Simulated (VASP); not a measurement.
# NbTe (Pm-3m) in VASP: a series of runs

Aim: see how the results for NbTe move with the level of theory and the settings. Levels: PBE, HSE06. Tasks: single point.

Everything below comes from runs of VASP 6.6.1. Logs are shortened: lines on timing, memory, paths and dates and some standing lists are left out, and cuts for length are marked.

### 1 The undisturbed crystal

It takes space group Pm-3m (No. 221, cubic). The conventional cell has a = 3.426 Å, b = 3.426 Å, c = 3.426 Å, α = 90.00°, β = 90.00°, γ = 90.00°. Around Nb (site symmetry m-3m) lie 8 Te at 2.97 Å. Around Te (site symmetry m-3m) lie 8 Nb at 2.97 Å.

The cell was built by a generator and needn't be a form met in nature.

### 2 Single point, PBE (supercell [3, 3, 4], atoms moved at random, drawn with an rms of 0.05 Å)

INCAR

```
PREC = Accurate
ENCUT = 450
EDIFF = 1E-5
ISMEAR = 0
SIGMA = 0.05
LREAL = Auto
LASPH = True
NELM = 100
ALGO = Normal
ISIF = 2
LWAVE = False
LCHARG = False
GGA = PE
NSIM = 4
LUSENCCL = False
```

KPOINTS

```
regular mesh
0
Gamma
  2 2 2
```

POSCAR

```
NbTe
1.0
   10.2771000000      0.0000000000      0.0000000000
    0.0000000000     10.2771000000      0.0000000000
    0.0000000000      0.0000000000     13.7028000000
Nb Te
36 36
Direct
    0.1676750000      0.1690650000      0.1257230000
    0.1628630000      0.1693100000      0.3759770000
    0.1650990000      0.1683630000      0.6257980000
    0.1675250000      0.1667500000      0.8761970000
    0.1645170000      0.4995240000      0.1239440000
    0.1684150000      0.5001160000      0.3743600000
    0.1643840000      0.4992490000      0.6250180000
    0.1658620000      0.5037780000      0.8772040000
    0.1587520000      0.8278190000      0.1246170000
    0.1654340000      0.8339570000      0.3754760000
    0.1728490000      0.8300870000      0.6241730000
    0.1726300000      0.8352210000      0.8764520000
    0.4985000000      0.1618560000      0.1253670000
    0.5003180000      0.1630840000      0.3735040000
    0.4997900000      0.1639090000      0.6247850000
    0.5002790000      0.1667710000      0.8738920000
    0.5017330000      0.5026010000      0.1257020000
    0.4976110000      0.5021360000      0.3739020000
    0.5025660000      0.4968710000      0.6270020000
    0.4999410000      0.4963550000      0.8743130000
    0.5001580000      0.8341300000      0.1228500000
    0.4967670000      0.8339160000      0.3739780000
    0.5006870000      0.8355500000      0.6213900000
    0.5007430000      0.8369080000      0.8743490000
    0.8309660000      0.1688630000      0.1255550000
    0.8359490000      0.1656590000      0.3717560000
    0.8330120000      0.1653650000      0.6266970000
    0.8338990000      0.1619060000      0.8723830000
    0.8359130000      0.5019840000      0.1235980000
    0.8333300000      0.5013010000      0.3760250000
    0.8358910000      0.5007490000      0.6247920000
    0.8325780000      0.5030820000      0.8700720000
    0.8329290000      0.8334300000      0.1218790000
    0.8343050000      0.8314320000      0.3768880000
    0.8329670000      0.8352870000      0.6276680000
    0.8344510000      0.8307770000      0.8716850000
    0.0051180000     -0.0003250000     -0.0015070000
    0.0004210000     -0.0005590000      0.2518660000
    0.0000990000      0.0000400000      0.4984360000
    0.0013710000     -0.0030180000      0.7514580000
    0.0044490000      0.3288830000     -0.0053990000
    0.0018010000      0.3407710000      0.2478090000
   -0.0036510000      0.3350530000      0.4981590000
   -0.0014770000      0.3323170000      0.7511650000
   -0.0011830000      0.6674780000     -0.0003860000
   -0.0024660000      0.6657330000      0.2479190000
    0.0000190000      0.6633860000      0.4976070000
    0.0042530000      0.6665110000      0.7498820000
    0.3348270000     -0.0012290000     -0.0005000000
    0.3345740000      0.0008240000      0.2474620000
    0.3357660000     -0.0017240000      0.4976880000
    0.3307050000     -0.0011400000      0.7535630000
    0.3299020000      0.3338010000     -0.0046800000
    0.3333290000      0.3359590000      0.2494820000
    0.3314960000      0.3340090000      0.5015330000
    0.3352710000      0.3390910000      0.7504580000
    0.3316040000      0.6662990000     -0.0001590000
    0.3336510000      0.6665790000      0.2503810000
    0.3284560000      0.6690880000      0.4987420000
    0.3299090000      0.6685280000      0.7528840000
    0.6681060000      0.0004700000     -0.0020410000
    0.6750490000      0.0025700000      0.2475060000
    0.6643910000      0.0002540000      0.4965960000
    0.6671590000     -0.0013400000      0.7526850000
    0.6694750000      0.3254190000      0.0000910000
    0.6619450000      0.3365720000      0.2503680000
    0.6682680000      0.3302240000      0.5040030000
    0.6725630000      0.3302250000      0.7508160000
    0.6647010000      0.6665980000     -0.0027710000
    0.6721170000      0.6638380000      0.2493520000
    0.6681310000      0.6647760000      0.4994760000
    0.6650210000      0.6662770000      0.7474370000
```

Potentials or basis: VASP PAW PBE potentials, release 64 (Nb_sv, Te).

Launch:

```sh
cat potpaw_PBE.64/Nb_sv/POTCAR potpaw_PBE.64/Te/POTCAR > POTCAR
mpirun -np 1 vasp_std > vasp.out
```

OUTCAR:

```text
PREC = Accurate
   ENCUT = 450
   EDIFF = 1E-5
   ISMEAR = 0
   LREAL = Auto
   LASPH = True
   NELM = 100
   ISIF = 2
   GGA = PE

 ion  position               nearest neighbor table
   1  0.168  0.169  0.126-  50 2.95  54 2.95  41 2.96  42 2.97  53 2.97  37 2.98  38 3.00  49 3.00

   2  0.163  0.169  0.376-  43 2.94  39 2.94  38 2.95  55 2.97  42 2.99  54 3.00  51 3.00  50 3.04

   3  0.165  0.168  0.626-  44 2.95  55 2.95  40 2.98  39 2.99  52 3.00  43 3.00  56 3.01  51 3.04
[... 125 lines left out ...]
  66  0.662  0.337  0.250-  17 2.92  18 2.93  14 2.96  25 2.99  30 2.99  13 3.00  26 3.01  29 3.02
                            70 3.36  54 3.38  65 3.43  62 3.44  67 3.48  42 3.49
  67  0.668  0.330  0.504-  27 2.93  15 2.94  19 2.95  31 2.96  30 3.01  26 3.02  14 3.02  18 3.06
                            43 3.37  68 3.38  63 3.39  71 3.44  55 3.46  66 3.48
  68  0.673  0.330  0.751-  27 2.91  28 2.92  32 2.92  16 2.97  19 2.98  31 2.98  20 2.99  15 3.01
                            44 3.35  67 3.38  64 3.41  65 3.42  72 3.45  56 3.47
  69  0.665  0.667  0.997-  24 2.96  17 2.96  20 2.96  21 2.96  32 2.97  33 2.97  36 2.97  29 2.99
                            72 3.42  57 3.42  61 3.43  45 3.43  70 3.46  65 3.51
  70  0.672  0.664  0.249-  30 2.92  29 2.93  17 2.95  34 2.97  33 2.97  18 2.98  21 3.03  22 3.04
                            46 3.34  66 3.36  71 3.43  69 3.46  58 3.48  62 3.48
  71  0.668  0.665  0.499-  30 2.93  34 2.94  31 2.96  18 2.97  23 2.97  19 2.99  35 3.00  22 3.01
                            72 3.40  47 3.41  70 3.43  67 3.44  63 3.45  59 3.49
  72  0.665  0.666  0.747-  19 2.92  32 2.93  35 2.95  36 2.96  31 2.97  23 2.98  24 2.99  20 2.99
                            71 3.40  64 3.42  69 3.42  60 3.44  68 3.45  48 3.49

  LATTYP: Found a simple tetragonal cell.
 ALAT       =    10.2771000000
 C/A-ratio  =     1.3333333333

  Lattice vectors:

 A1 = (  10.2771000000,   0.0000000000,   0.0000000000)
 A2 = (   0.0000000000,  10.2771000000,   0.0000000000)
 A3 = (   0.0000000000,   0.0000000000,  13.7028000000)

Analysis of symmetry for initial positions (statically):
=====================================================================
 Subroutine PRICEL returns:
 Original cell was already a primitive cell.

 Routine SETGRP: Setting up the symmetry group for a
 simple tetragonal supercell.

 Subroutine GETGRP returns: Found  1 space group operations
 (whereof  1 operations were pure point group operations)
 out of a pool of 16 trial point group operations.

The static configuration has the point symmetry C_1 .

Analysis of symmetry for dynamics (positions and initial velocities):
=====================================================================
 Subroutine PRICEL returns:
 Original cell was already a primitive cell.

 Routine SETGRP: Setting up the symmetry group for a
 simple tetragonal supercell.

 Subroutine GETGRP returns: Found  1 space group operations
 (whereof  1 operations were pure point group operations)
 out of a pool of 16 trial point group operations.

The dynamic configuration has the point symmetry C_1 .

 Subroutine INISYM returns: Found  1 space group operations
 (whereof  1 operations are pure point group operations),
 and found     1 'primitive' translations

----------------------------------------------------------------------------------------

                                     Primitive cell

  volume of cell :    1447.2731

  direct lattice vectors                    reciprocal lattice vectors
    10.277100000  0.000000000  0.000000000     0.097303714  0.000000000  0.000000000
     0.000000000 10.277100000  0.000000000     0.000000000  0.097303714  0.000000000
     0.000000000  0.000000000 13.702800000     0.000000000  0.000000000  0.072977786

  length of vectors
[... 170 lines left out ...]
     0.000000000  0.000000000  0.000000000

 Subroutine IBZKPT returns following result:
 ===========================================

 Found      8 irreducible k-points:

 Following reciprocal coordinates:
            Coordinates               Weight
  0.000000  0.000000  0.000000      1.000000
  0.500000  0.000000  0.000000      1.000000
  0.000000  0.500000  0.000000      1.000000
  0.500000  0.500000  0.000000      1.000000
  0.000000  0.000000  0.500000      1.000000
  0.500000  0.000000  0.500000      1.000000
  0.000000  0.500000  0.500000      1.000000
  0.500000  0.500000  0.500000      1.000000
   k-points           NKPTS =      8   k-points in BZ     NKDIM =      8   number of bands    NBANDS=    410
   number of dos      NEDOS =    301   number of ions     NIONS =     72
   total plane-waves  NPLWV = 497664
   dimension x,y,z NGX =    72 NGY =   72 NGZ =   96
   dimension x,y,z NGXF=   144 NGYF=  144 NGZF=  192
   ions per type =              36  36
   NGX,Y,Z   is equivalent  to a cutoff of  11.65, 11.65, 11.65 a.u.
   NGXF,Y,Z  is equivalent  to a cutoff of  23.29, 23.29, 23.29 a.u.
 SYSTEM =  unknown system
   PREC   = accura    normal or accurate (medium, high low for compatibility)
   ISTART =      0    job   : 0-new  1-cont  2-samecut
   ICHARG =      2    charge: 1-file 2-atom 10-const
   ISPIN  =      1    spin polarized calculation?
   LNONCOLLINEAR =      F non collinear calculations
   LSORBIT =      F    spin-orbit coupling
   LASPH  =      T    aspherical Exc in radial PAW
   ENCUT  =  450.0 eV  33.07 Ry    5.75 a.u.  17.78 17.78 23.70*2*pi/ulx,y,z
   NELM   =    100;   NELMIN=  2; NELMDL= -5     # of ELM steps
   EDIFF  = 0.1E-04   stopping-criterion for ELM
   LREAL  =      T    real-space projection
   EDIFFG = 0.1E-03   stopping-criterion for IOM
   NSW    =      0    number of steps for IOM
   IBRION =     -1    ionic relax: 0-MD 1-quasi-New 2-CG
   NFREE  =      0    steps in history (QN), initial steepest desc. (CG)
   ISIF   =      2    stress and relaxation
   ISYM   =      2    0-nonsym 1-usesym 2-fastsym
   POTIM  = 0.5000    time-step for ionic-motion
   TEBEG  =    0.0;   TEEND  =   0.0 temperature during run
   PSTRESS=    0.0 pullay stress
   NELECT =     684.0000    total number of electrons
   NUPDOWN=      -1.0000    fix difference up-down
   EMIN   =  10.00;   EMAX   =-10.00  energy-range for DOS
   EFERMI =   0.00;   METHOD = LEGACY
   ISMEAR =     0;   SIGMA  =   0.05  broadening in eV -4-tet -1-fermi 0-gaus
   EFERMI_NEDOS =   21; number of points for ismear=-14 and -15
   IALGO  =     38    algorithm
   IMIX   =      4    mixing-type and parameters
     AMIX     =   0.40;   BMIX     =  1.00
     AMIX_MAG =   1.60;   BMIX_MAG =  1.00
  volume/ion in A,a.u.               =      20.10       135.65
  Fermi-wavevector in a.u.,A,eV,Ry     =   1.275195  2.409770 22.124747  1.626123
  Thomas-Fermi vector in A             =   2.407921
   LORBIT       =      0    0 simple, 1 ext, 2 COOP (PROOUT), +10 PAW based schemes
   GGA     = PE    functional components
   LHFCALC =     F    Hartree Fock is set to
   AEXX    =    0.0000 exact exchange contribution
   IVDW    =     0    specifies the selected vdW correction
   LEPSILON=     F    determine dielectric tensor
   LRPA    =     F    only Hartree local field effects (RPA)
 non-spin polarized calculation
 Gauss-broadening in eV      SIGMA  =   0.05
  energy-cutoff  :      450.00
  volume of cell :     1447.27
 maximum number of plane-waves:     31416
 NGX is ok and might be reduce to    72
   NGX = 35   NGY = 35   NGZ = 47

 number of electron     684.0000002 magnetization

 Free energy of the ion-electron system (eV)
  ---------------------------------------------------
  ext. energy  EPLUGINS =         0.00000000
  ---------------------------------------------------
  free energy    TOTEN  =      -484.55673807 eV

  energy without entropy =     -484.40103981  energy(sigma->0) =     -484.47888894

 E-fermi :  12.0341     XC(G=0): -11.8105

 val. band max:       12.0312439971   @ k =   0.5000   0.5000   0.5000
 cond. band min:      12.0366868893   @ k =   0.0000   0.5000   0.5000
 fundamental gap:      0.0054428921
 Fermi energy:        12.0341285957

 k-point     1 :       0.0000    0.0000    0.0000
  band No.  band energies     occupation
      1     -43.2470      2.00000
      2     -43.2408      2.00000
      3     -43.2387      2.00000
      4     -43.2366      2.00000
      5     -43.2353      2.00000
      6     -43.2322      2.00000
[... 2845 lines left out ...]
    353      12.2036      0.00000
    354      12.2108      0.00000
 [bands above 354 left out]

------------------------ aborting loop because EDIFF is reached ----------------------------------------

  FORCE on cell =-STRESS in cart. coord.  units (eV):
  Direction    XX          YY          ZZ          XY          YZ          ZX
  --------------------------------------------------------------------------------------
  -------------------------------------------------------------------------------------
  Total        0.2900393      0.2882912     -1.1549510     -0.0114422     -0.0986400     -0.1617768
  in kB        0.3210827      0.3191475     -1.2785675     -0.0126669     -0.1091976     -0.1790920
  external PRESSURE =      -0.2127791 kB  Pullay stress =       0.0000000 kB

 VOLUME and BASIS-vectors are now :
 -----------------------------------------------------------------------------
  energy-cutoff  :      450.00
  volume of cell :     1447.27
      direct lattice vectors                 reciprocal lattice vectors
    10.277100000  0.000000000  0.000000000     0.097303714  0.000000000  0.000000000
     0.000000000 10.277100000  0.000000000     0.000000000  0.097303714  0.000000000
     0.000000000  0.000000000 13.702800000     0.000000000  0.000000000  0.072977786

 POSITION                                       TOTAL-FORCE (eV/Angst)
 -----------------------------------------------------------------------------------
      1.72321      1.73750      1.72276         0.018026     -0.008549     -0.077202
      1.67376      1.74002      5.15194         0.130532     -0.019651     -0.127250
      1.69674      1.73028      8.57518         0.065279     -0.066553     -0.043662
      1.72167      1.71371     12.00635         0.097268     -0.122455     -0.230213
      1.69076      5.13366      1.69838         0.045788      0.117228     -0.115202
      1.73082      5.13974      5.12978        -0.084716     -0.015525      0.017098
[... 64 lines left out ...]
      6.86645      6.83197      6.84422        -0.193823      0.106846     -0.001077
      6.83449      6.84740     10.24198         0.078475      0.006844      0.078418
 -----------------------------------------------------------------------------------
    total drift:                                0.008732     -0.028266      0.022673

  FREE ENERGIE OF THE ION-ELECTRON SYSTEM (eV)
  ---------------------------------------------------
  free  energy   TOTEN  =      -484.5567380707 eV

  energy  without entropy=     -484.4010398119  energy(sigma->0) =     -484.47888894
```

Wall time 3.9 min (1 × NVIDIA H100 80GB with 1 thread of AMD EPYC 7R13 (Zen 3), shared host); peak memory 3.3 GiB.

What came out:

- Free energy: -484.5567 eV
- Pressure: 0.0 GPa
- Largest force: 0.756 eV/Å
- Band gap on the k mesh: none (metal or under the smearing width)

Forces in eV/Å, atoms in the order of the input:
```
Nb   0.018 -0.009 -0.077
Nb   0.131 -0.020 -0.127
Nb   0.065 -0.067 -0.044
Nb   0.097 -0.122 -0.230
Nb   0.046  0.117 -0.115
Nb  -0.085 -0.016  0.017
Nb   0.031  0.042 -0.031
Nb  -0.011 -0.121 -0.151
Nb   0.345  0.236  0.008
Nb   0.035 -0.019 -0.111
Nb  -0.213  0.218  0.055
Nb  -0.297 -0.177 -0.122
Nb   0.144  0.151 -0.025
Nb  -0.019  0.118 -0.023
Nb  -0.020 -0.008  0.049
Nb  -0.040 -0.053  0.036
Nb  -0.079 -0.039 -0.073
Nb   0.041  0.026  0.037
Nb  -0.116  0.116 -0.054
Nb   0.122  0.135 -0.028
Nb   0.190  0.004  0.084
Nb   0.207 -0.041  0.047
Nb  -0.134 -0.002  0.177
Nb  -0.041 -0.180  0.090
Nb   0.249 -0.044 -0.010
Nb  -0.025  0.094  0.096
Nb   0.127 -0.134 -0.028
Nb   0.046  0.111  0.098
Nb  -0.110 -0.118 -0.109
Nb  -0.024 -0.102 -0.078
Nb  -0.071 -0.018  0.026
Nb   0.056 -0.082  0.289
Nb   0.114 -0.111  0.126
Nb   0.020  0.107 -0.148
Nb  -0.056 -0.083 -0.156
Nb  -0.129  0.022  0.125
Te  -0.329  0.029  0.246
Te   0.116  0.087 -0.263
Te   0.001  0.013  0.280
Te   0.007  0.126 -0.266
Te  -0.420  0.363  0.513
Te  -0.215 -0.582  0.049
Te   0.241 -0.200  0.213
Te   0.237 -0.031 -0.293
Te  -0.073 -0.188 -0.045
Te   0.191  0.173  0.152
Te  -0.005  0.271  0.246
Te  -0.281  0.075 -0.127
Te   0.011  0.126  0.179
Te  -0.099 -0.096  0.187
Te  -0.249  0.222  0.196
Te   0.183  0.215 -0.579
Te   0.372 -0.030  0.503
Te  -0.010 -0.218 -0.080
Te   0.149 -0.101 -0.149
Te  -0.084 -0.395 -0.184
Te   0.212 -0.014  0.132
Te   0.024  0.048 -0.142
Te   0.484 -0.232  0.171
Te   0.441 -0.156 -0.320
Te  -0.021 -0.138  0.219
Te  -0.603 -0.207  0.030
Te   0.219 -0.076  0.232
Te  -0.087 -0.006 -0.465
Te  -0.158  0.565 -0.031
Te   0.222 -0.258  0.037
Te  -0.189  0.166 -0.324
Te  -0.420  0.183 -0.039
Te   0.078 -0.064  0.120
Te  -0.445  0.281 -0.095
Te  -0.194  0.107 -0.001
Te   0.078  0.007  0.078
```

Levels at points of the mesh, in eV from the Fermi level:
| k point | band 339 | band 340 | band 341 | band 342 | band 343 | band 344 | band 345 | band 346 |
| --- | --- | --- | --- | --- | --- | --- | --- | --- |
| (0.00, 0.00, 0.00) | -0.02 | -0.01 | -0.01 | 0.01 | 0.02 | 0.04 | 0.05 | 0.07 |
| (0.50, 0.00, 0.00) | -0.14 | -0.12 | -0.11 | -0.07 | -0.06 | -0.03 | -0.02 | 0.21 |
| (0.00, 0.50, 0.00) | -0.12 | -0.11 | -0.10 | -0.07 | -0.06 | -0.04 | 0.00 | 0.21 |
| (0.50, 0.50, 0.00) | -0.24 | -0.23 | 0.02 | 0.04 | 0.05 | 0.08 | 0.09 | 0.10 |
| (0.00, 0.00, 0.50) | -0.06 | -0.06 | -0.05 | -0.04 | -0.02 | -0.01 | -0.01 | 0.01 |
| (0.50, 0.00, 0.50) | 0.00 | 0.01 | 0.02 | 0.03 | 0.10 | 0.11 | 0.12 | 0.13 |
| (0.00, 0.50, 0.50) | -0.02 | 0.00 | 0.03 | 0.04 | 0.09 | 0.11 | 0.11 | 0.13 |
| (0.50, 0.50, 0.50) | -0.04 | -0.04 | -0.02 | -0.02 | -0.01 | 0.00 | 0.01 | 0.02 |

Spin-orbit coupling is left out, which matters for the levels of Te.

### 3 Single point, HSE06 (supercell [3, 3, 4], atoms moved at random, drawn with an rms of 0.05 Å)

POSCAR is that of step 2.

INCAR.step1

```
SYSTEM = NbTe
PREC = Accurate ; ENCUT = 520
EDIFF = 1E-5 ; ISMEAR = 0
SIGMA = 0.05 ; LREAL = Auto
LASPH = .True. ; NELM = 100
ALGO = Normal ; ISIF = 2
LWAVE = .True. ; LCHARG = .False.
NBANDS = 384 ; NSIM = 4
GGA = PE ; LUSENCCL = .False.
```

INCAR.step2

```
SYSTEM = NbTe
PREC = Accurate ; ENCUT = 520
EDIFF = 1E-5 ; ISMEAR = 0
SIGMA = 0.05 ; LREAL = Auto
LASPH = .True. ; NELM = 100
ALGO = Normal ; ISIF = 2
LWAVE = .False. ; LCHARG = .False.
GGA = PE ; LHFCALC = .True.
HFSCREEN = 0.2 ; PRECFOCK = Fast
NBANDS = 384 ; NSIM = 4
ISTART = 1 ; LUSENCCL = .False.
```

KPOINTS

```
Automatic mesh
0
Gamma
  1 1 1
  0 0 0
```

Potentials or basis: VASP PAW PBE potentials, release 64 (Nb_sv, Te).

Launch:

```sh
cat potpaw_PBE.64/Nb_sv/POTCAR potpaw_PBE.64/Te/POTCAR > POTCAR
cp INCAR.step1 INCAR
mpirun -np 1 vasp_gam > vasp.out
cp INCAR.step2 INCAR
mpirun -np 1 vasp_gam > vasp.out
```

Run time: 15 min. Hardware: 1 × NVIDIA H100 80GB with 1 thread of AMD EPYC 7R13 (Zen 3), shared host; peak memory 1.9 GiB.

These settings aren't checked as converged: the numbers below hold their error.

Results:

```
Free energy            : -574.9389 eV
Pressure               : -3.9 GPa
Largest force          : 0.812 eV/Å
Band gap on the k mesh : 0.19 eV
```

Caveat: the k mesh is coarse (spacing up to 0.61 Å⁻¹), so the values aren't converged, least of all with exact exchange; the PAW data sets were made with another functional, which shifts forces and pressure a little; spin-orbit coupling is left out, which moves the levels of the heavy elements; an odd mesh through Γ misses points on the zone boundary, where band edges often lie.

### 4 The reference run

An earlier run on the cell as given: functional PBE; potentials or basis VASP PAW PBE potentials, release 64 (Nb_sv, Te); cutoff 520 eV; k mesh 8 × 8 × 8; occupations fermi-dirac, width 0.05 eV; no spin polarisation.

- Pressure: -0.2 GPa
- Band gap on the k mesh: none (metal or under the smearing width)
